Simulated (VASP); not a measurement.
All values below come from PBE GGA, VASP's PBE PAW potentials (set 64) (plane waves; VASP).

VASP input:

### KPOINTS
```
Automatic mesh
0
Gamma
8 8 2
0 0 0
```

POSCAR:
```
Lu
1
    3.4245330000     0.0000000000     0.0000000000
   -1.7122670000     2.9657320000     0.0000000000
    0.0000000000     0.0000000000    11.0184570000
Lu
4
Direct
  0.0000000000   0.0000000000   0.0000000000
  0.0000000000   0.0000000000   0.5000000000
  0.3333330000   0.6666670000   0.2500000000
  0.6666670000   0.3333330000   0.7500000000
```

INCAR:
```
! general
SYSTEM  =Lu
PREC    =Accurate
ENCUT   =300
LREAL   =.False.
LASPH   =.True.

! electronic loop
EDIFF   =1E-8
NELM    =100
ALGO    =Normal
LMAXMIX =6

! smearing
ISMEAR  =0
SIGMA   =0.1

! functional
GGA     =PE

! ions
IBRION  =8
NSW     =1
ISIF    =2

! output
LWAVE   =.False.
LCHARG  =.False.

! other
LEPSILON=.False.
```

POTCAR, in this order: Lu_3 (PBE.64 set). Program: vasp_std.

Output of the run:

**OSZICAR**
```
...
RMM:   5    -0.873547991730E-01    0.46169E-04   -0.28527E-04  4504   0.808E-02    0.773E-03
RMM:   6    -0.873487513631E-01    0.60478E-05   -0.97986E-05  5141   0.193E-02    0.504E-03
RMM:   7    -0.873436981411E-01    0.50532E-05   -0.44172E-05  4520   0.139E-02    0.339E-03
RMM:   8    -0.873352244623E-01    0.84737E-05   -0.28859E-05  4441   0.156E-02    0.138E-03
RMM:   9    -0.873410720217E-01   -0.58476E-05   -0.17208E-05  4482   0.919E-03    0.192E-03
RMM:  10    -0.873403682752E-01    0.70375E-06   -0.12047E-05  4974   0.436E-03    0.143E-03
RMM:  11    -0.873409815254E-01   -0.61325E-06   -0.76754E-06  4613   0.349E-03    0.175E-03
RMM:  12    -0.873417379037E-01   -0.75638E-06   -0.57422E-06  4916   0.309E-03    0.255E-03
RMM:  13    -0.873405439687E-01    0.11939E-05   -0.34240E-06  4275   0.302E-03    0.118E-03
RMM:  14    -0.873406412616E-01   -0.97293E-07   -0.29557E-06  5190   0.249E-03    0.107E-03
RMM:  15    -0.873406165402E-01    0.24721E-07   -0.25681E-06  4736   0.224E-03    0.100E-03
RMM:  16    -0.873407189445E-01   -0.10240E-06   -0.23291E-06  4875   0.206E-03    0.111E-03
 Linear response progress:
  Degree of freedom:   2/  4
       N       E                     dE             d eps       ncg     rms          rms(c)
RMM:   1    -0.339622620615E+00   -0.33962E+00   -0.18541E+02   880   0.688E+02
RMM:   2    -0.115015074884E+00    0.22461E+00   -0.26637E-01  2561   0.308E+00    0.548E-01
RMM:   3    -0.115709603628E+00   -0.69453E-03   -0.11456E-02  1863   0.113E+00    0.716E-01
RMM:   4    -0.113997437051E+00    0.17122E-02   -0.29870E-03  1716   0.558E-01    0.825E-02
RMM:   5    -0.114152833111E+00   -0.15540E-03   -0.12968E-03  2298   0.201E-01    0.402E-02
RMM:   6    -0.114149239283E+00    0.35938E-05   -0.25233E-04  1979   0.957E-02    0.197E-02
RMM:   7    -0.114153709334E+00   -0.44701E-05   -0.91212E-05  2297   0.346E-02    0.141E-02
RMM:   8    -0.114137070435E+00    0.16639E-04   -0.46079E-05  1991   0.206E-02    0.459E-03
RMM:   9    -0.114135304097E+00    0.17663E-05   -0.29572E-05  2248   0.934E-03    0.788E-04
RMM:  10    -0.114136399370E+00   -0.10953E-05   -0.16388E-05  2176   0.509E-03    0.943E-04
RMM:  11    -0.114138047149E+00   -0.16478E-05   -0.10660E-05  1897   0.454E-03    0.836E-04
RMM:  12    -0.114138411955E+00   -0.36481E-06   -0.71652E-06  2431   0.281E-03    0.966E-04
RMM:  13    -0.114138644468E+00   -0.23251E-06   -0.67354E-06  2292   0.236E-03    0.123E-03
RMM:  14    -0.114138856664E+00   -0.21220E-06   -0.64058E-06  2060   0.245E-03    0.123E-03
RMM:  15    -0.114139250766E+00   -0.39410E-06   -0.30812E-06  2188   0.238E-03    0.992E-04
RMM:  16    -0.114139608884E+00   -0.35812E-06   -0.62462E-06  2277   0.210E-03    0.822E-04
RMM:  17    -0.114139781159E+00   -0.17228E-06   -0.44150E-06  2330   0.183E-03    0.732E-04
RMM:  18    -0.114139828692E+00   -0.47532E-07   -0.45722E-06  2451   0.167E-03    0.837E-04
RMM:  19    -0.114139891399E+00   -0.62707E-07   -0.22922E-06  2284   0.163E-03    0.745E-04
 Linear response progress:
  Degree of freedom:   3/  4
       N       E                     dE             d eps       ncg     rms          rms(c)
RMM:   1    -0.301739158117E+00   -0.30174E+00   -0.18379E+02  2994   0.693E+02
RMM:   2    -0.865523781702E-01    0.21519E+00   -0.22386E-01  8834   0.288E+00    0.103E-01
RMM:   3    -0.869338488130E-01   -0.38147E-03   -0.95896E-03  8664   0.373E-01    0.425E-02
RMM:   4    -0.869411974194E-01   -0.73486E-05   -0.17717E-03  8493   0.118E-01    0.247E-02
RMM:   5    -0.868915352792E-01    0.49662E-04   -0.38207E-04  7293   0.763E-02    0.123E-02
RMM:   6    -0.868910660315E-01    0.46925E-06   -0.16049E-04  7377   0.229E-02    0.736E-03
RMM:   7    -0.868864292259E-01    0.46368E-05   -0.12379E-04  7741   0.140E-02    0.494E-03
RMM:   8    -0.868727106308E-01    0.13719E-04   -0.10275E-04  7327   0.170E-02    0.163E-03
RMM:   9    -0.868780328568E-01   -0.53222E-05   -0.78794E-05  7443   0.890E-03    0.118E-03
RMM:  10    -0.868781515744E-01   -0.11872E-06   -0.62566E-05  8253   0.561E-03    0.119E-03
RMM:  11    -0.868790199837E-01   -0.86841E-06   -0.48170E-05  7460   0.467E-03    0.156E-03
RMM:  12    -0.868802808463E-01   -0.12609E-05   -0.34542E-05  8279   0.422E-03    0.241E-03
RMM:  13    -0.868810545356E-01   -0.77369E-06   -0.32183E-05  7629   0.380E-03    0.292E-03
RMM:  14    -0.868809098908E-01    0.14464E-06   -0.31309E-05  7616   0.359E-03    0.248E-03
RMM:  15    -0.868798797659E-01    0.10301E-05   -0.26733E-05  7563   0.369E-03    0.102E-03
RMM:  16    -0.868798543673E-01    0.25399E-07   -0.26535E-05  7962   0.315E-03    0.796E-04
RMM:  17    -0.868800815627E-01   -0.22720E-06   -0.19266E-05  8227   0.282E-03    0.101E-03
RMM:  18    -0.868802847821E-01   -0.20322E-06   -0.16907E-05  8244   0.266E-03    0.117E-03
RMM:  19    -0.868801463663E-01    0.13842E-06   -0.13069E-05  7683   0.266E-03    0.938E-04
RMM:  20    -0.868802286349E-01   -0.82269E-07   -0.10311E-05  8353   0.249E-03    0.937E-04
RMM:  21    -0.868803978764E-01   -0.16924E-06   -0.84444E-06  8124   0.239E-03    0.114E-03
RMM:  22    -0.868805024760E-01   -0.10460E-06   -0.10831E-05  8376   0.228E-03    0.119E-03
RMM:  23    -0.868806248598E-01   -0.12238E-06   -0.95576E-06  8382   0.221E-03    0.128E-03
RMM:  24    -0.868807063334E-01   -0.81474E-07   -0.89239E-06  8530   0.215E-03    0.138E-03
RMM:  25    -0.868807380381E-01   -0.31705E-07   -0.83391E-06  8402   0.210E-03    0.143E-03
 Linear response progress:
  Degree of freedom:   4/  4
       N       E                     dE             d eps       ncg     rms          rms(c)
RMM:   1    -0.335968082740E+00   -0.33597E+00   -0.18761E+02   880   0.716E+02
RMM:   2    -0.117226863552E+00    0.21874E+00   -0.26606E-01  2579   0.312E+00    0.405E-01
RMM:   3    -0.116956101392E+00    0.27076E-03   -0.91728E-03  2020   0.928E-01    0.276E-01
RMM:   4    -0.116768461157E+00    0.18764E-03   -0.22065E-03  1991   0.323E-01    0.782E-02
RMM:   5    -0.116811712599E+00   -0.43251E-04   -0.51407E-04  2179   0.172E-01    0.205E-02
RMM:   6    -0.116788891726E+00    0.22821E-04   -0.12441E-04  1999   0.850E-02    0.148E-02
RMM:   7    -0.116786542320E+00    0.23494E-05   -0.56454E-05  2492   0.283E-02    0.658E-03
RMM:   8    -0.116784961557E+00    0.15808E-05   -0.27145E-05  1912   0.163E-02    0.587E-03
RMM:   9    -0.116785156356E+00   -0.19480E-06   -0.14350E-05  2010   0.996E-03    0.248E-03
RMM:  10    -0.116784619861E+00    0.53649E-06   -0.11424E-05  2407   0.627E-03    0.127E-03
RMM:  11    -0.116785485627E+00   -0.86577E-06   -0.53656E-06  1921   0.545E-03    0.562E-04
RMM:  12    -0.116787023291E+00   -0.15377E-05   -0.56615E-06  2077   0.378E-03    0.329E-04
RMM:  13    -0.116786871623E+00    0.15167E-06   -0.28131E-06  2236   0.269E-03    0.183E-04
RMM:  14    -0.116787476227E+00   -0.60460E-06   -0.28699E-06  2295   0.238E-03    0.147E-04
RMM:  15    -0.116787357482E+00    0.11874E-06    0.41188E-06  2307   0.209E-03    0.112E-04
RMM:  16    -0.116787725970E+00   -0.36849E-06    0.17656E-06  2179   0.207E-03    0.416E-05
RMM:  17    -0.116787790074E+00   -0.64104E-07   -0.26701E-06  2416   0.186E-03    0.437E-05
RMM:  18    -0.116787785592E+00    0.44813E-08    0.73597E-07  2270   0.183E-03    0.792E-05
RMM:  19    -0.116787579010E+00    0.20658E-06    0.62033E-07  2259   0.180E-03    0.190E-04
RMM:  20    -0.116787717909E+00   -0.13890E-06    0.11999E-06  2279   0.175E-03    0.193E-04
RMM:  21    -0.116787628890E+00    0.89019E-07   -0.76693E-07  2403   0.171E-03    0.226E-04
RMM:  22    -0.116787677603E+00   -0.48713E-07    0.13409E-06  2330   0.171E-03    0.247E-04
RMM:  23    -0.116787659340E+00    0.18264E-07   -0.47714E-07  2317   0.169E-03    0.252E-04
RMM:  24    -0.116787744061E+00   -0.84721E-07   -0.10452E-07  2321   0.170E-03    0.253E-04
 Linear response finished
```

OUTCAR:
```
------------------------ aborting loop because EDIFF is reached ----------------------------------------

   1 f  =    3.535863 THz    22.216482 2PiTHz  117.943691 cm-1    14.623147 meV
             X         Y         Z           dx          dy          dz
      0.000000  0.000000  0.000000    -0.000000   -0.000000   -0.500216
      0.000000  0.000000  5.509228    -0.000000   -0.000000   -0.500216
     -0.000002  1.977156  2.754614     0.000000    0.000000    0.499784
      1.712268  0.988576  8.263843     0.000000    0.000000    0.499784

   2 f  =    2.524575 THz    15.862374 2PiTHz   84.210767 cm-1    10.440800 meV
             X         Y         Z           dx          dy          dz
      0.000000  0.000000  0.000000     0.000000   -0.000000    0.000000
      0.000000  0.000000  5.509228     0.000000   -0.000000    0.000000
     -0.000002  1.977156  2.754614    -0.000000    0.000000    0.707107
      1.712268  0.988576  8.263843     0.000000    0.000000   -0.707107

   3 f  =    2.442244 THz    15.345074 2PiTHz   81.464504 cm-1    10.100307 meV
             X         Y         Z           dx          dy          dz
      0.000000  0.000000  0.000000    -0.000000    0.000000   -0.707107
      0.000000  0.000000  5.509228    -0.000000    0.000000    0.707107
     -0.000002  1.977156  2.754614     0.000000   -0.000000    0.000000
      1.712268  0.988576  8.263843    -0.000000   -0.000000   -0.000000

   4 f  =    2.040350 THz    12.819898 2PiTHz   68.058756 cm-1     8.438206 meV
             X         Y         Z           dx          dy          dz
      0.000000  0.000000  0.000000     0.467426   -0.175013   -0.000000
      0.000000  0.000000  5.509228     0.467426   -0.175013   -0.000000
     -0.000002  1.977156  2.754614    -0.469080    0.175632   -0.000000
      1.712268  0.988576  8.263843    -0.469080    0.175632    0.000000

   5 f  =    2.040350 THz    12.819895 2PiTHz   68.058738 cm-1     8.438204 meV
             X         Y         Z           dx          dy          dz
      0.000000  0.000000  0.000000    -0.175013   -0.467426   -0.000000
      0.000000  0.000000  5.509228    -0.175013   -0.467426    0.000000
     -0.000002  1.977156  2.754614     0.175632    0.469080   -0.000000
      1.712268  0.988576  8.263843     0.175632    0.469080   -0.000000

   6 f  =    1.363961 THz     8.570018 2PiTHz   45.496835 cm-1     5.640886 meV
             X         Y         Z           dx          dy          dz
      0.000000  0.000000  0.000000    -0.000000   -0.000000    0.000000
      0.000000  0.000000  5.509228     0.000000    0.000000    0.000000
     -0.000002  1.977156  2.754614    -0.662211    0.247944   -0.000000
      1.712268  0.988576  8.263843     0.662211   -0.247944    0.000000

   7 f  =    1.363960 THz     8.570016 2PiTHz   45.496823 cm-1     5.640885 meV
             X         Y         Z           dx          dy          dz
      0.000000  0.000000  0.000000     0.000000   -0.000000   -0.000000
      0.000000  0.000000  5.509228     0.000000    0.000000   -0.000000
     -0.000002  1.977156  2.754614    -0.247944   -0.662211   -0.000000
      1.712268  0.988576  8.263843     0.247944    0.662211   -0.000000

   8 f  =    1.257561 THz     7.901492 2PiTHz   41.947735 cm-1     5.200854 meV
             X         Y         Z           dx          dy          dz
      0.000000  0.000000  0.000000    -0.662211    0.247944   -0.000000
      0.000000  0.000000  5.509228     0.662211   -0.247944    0.000000
     -0.000002  1.977156  2.754614    -0.000000   -0.000000    0.000000
      1.712268  0.988576  8.263843     0.000000    0.000000   -0.000000

   9 f  =    1.257561 THz     7.901490 2PiTHz   41.947725 cm-1     5.200853 meV
             X         Y         Z           dx          dy          dz
      0.000000  0.000000  0.000000    -0.247944   -0.662211   -0.000000
      0.000000  0.000000  5.509228     0.247944    0.662211    0.000000
     -0.000002  1.977156  2.754614     0.000000    0.000000    0.000000
      1.712268  0.988576  8.263843    -0.000000   -0.000000   -0.000000

  10 f/i=    0.001528 THz     0.009602 2PiTHz    0.050975 cm-1     0.006320 meV
             X         Y         Z           dx          dy          dz
      0.000000  0.000000  0.000000    -0.000000    0.000000   -0.499784
      0.000000  0.000000  5.509228    -0.000000    0.000000   -0.499784
     -0.000002  1.977156  2.754614    -0.000000    0.000000   -0.500216
      1.712268  0.988576  8.263843    -0.000000    0.000000   -0.500216

  11 f/i=    0.003604 THz     0.022643 2PiTHz    0.120206 cm-1     0.014904 meV
             X         Y         Z           dx          dy          dz
      0.000000  0.000000  0.000000    -0.175550   -0.469111   -0.000000
      0.000000  0.000000  5.509228    -0.175550   -0.469111   -0.000000
     -0.000002  1.977156  2.754614    -0.174931   -0.467457   -0.000000
      1.712268  0.988576  8.263843    -0.174931   -0.467457   -0.000000

  12 f/i=    0.003604 THz     0.022643 2PiTHz    0.120206 cm-1     0.014904 meV
             X         Y         Z           dx          dy          dz
      0.000000  0.000000  0.000000     0.469111   -0.175550   -0.000000
      0.000000  0.000000  5.509228     0.469111   -0.175550   -0.000000
     -0.000002  1.977156  2.754614     0.467457   -0.174931   -0.000000
      1.712268  0.988576  8.263843     0.467457   -0.174931   -0.000000

 ELASTIC MODULI CONTR FROM IONIC RELAXATION (kBar)
 Direction    XX          YY          ZZ          XY          YZ          ZX
 --------------------------------------------------------------------------------
 XX         -22.9946     22.9946      0.0000      0.0000      0.0000      0.0000
 YY          22.9946    -22.9946     -0.0000      0.0000     -0.0000      0.0000
 ZZ           0.0000     -0.0000     -0.0000     -0.0000      0.0000      0.0000
 XY           0.0000      0.0000     -0.0000    -22.9946      0.0000      0.0000
 YZ           0.0000     -0.0000      0.0000      0.0000     -0.0000      0.0000
 ZX           0.0000      0.0000      0.0000      0.0000      0.0000      0.0000
 --------------------------------------------------------------------------------
```
(Selected blocks of OUTCAR.)

The Lu_3 potential keeps the filled 4f shell in the core.

The structure was generated: Lu was put into the double hcp structure, while its known phase at ambient conditions is hcp. The cell was not relaxed at this level. The run is one of a series of settings (EDIFF = 1E-8, IBRION = 8, LEPSILON = .FALSE., NSW = 1 against the base run), some of them coarse on purpose.
